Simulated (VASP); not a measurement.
```yaml
crystal:
  lattice:
    - [4.71285, 0.00000, 0.00000]
    - [0.00000, 4.71285, 0.00000]
    - [0.00000, 0.00000, 4.71285]
  atoms:
    - { symbol: Ag, position: [0.75000, 0.25000, 0.75000] }
    - { symbol: Ag, position: [0.25000, 0.75000, 0.75000] }
    - { symbol: Ag, position: [0.75000, 0.75000, 0.25000] }
    - { symbol: Ag, position: [0.25000, 0.25000, 0.25000] }
    - { symbol: O, position: [0.00000, 0.00000, 0.00000] }
    - { symbol: O, position: [0.50000, 0.50000, 0.50000] }
```

Method: PBE GGA, VASP's PBE PAW potentials (set 64) (plane waves; VASP). Run with 520 eV cut-off, 7×7×7 Γ-centred mesh, first-order Methfessel-Paxton smearing of 0.10 eV, potentials Ag O.

Q: Give the stress tensor in GPa (positive for a compressed cell).

A: 
```
5.05  0.00  0.00
0.00  5.05  0.00
0.00  0.00  5.05
```
The pressure is its mean diagonal, 5.05 GPa.

The compound is Ag2O in the cuprite structure. This cell is one point of a volume scan, at 0.94 of the reference volume.
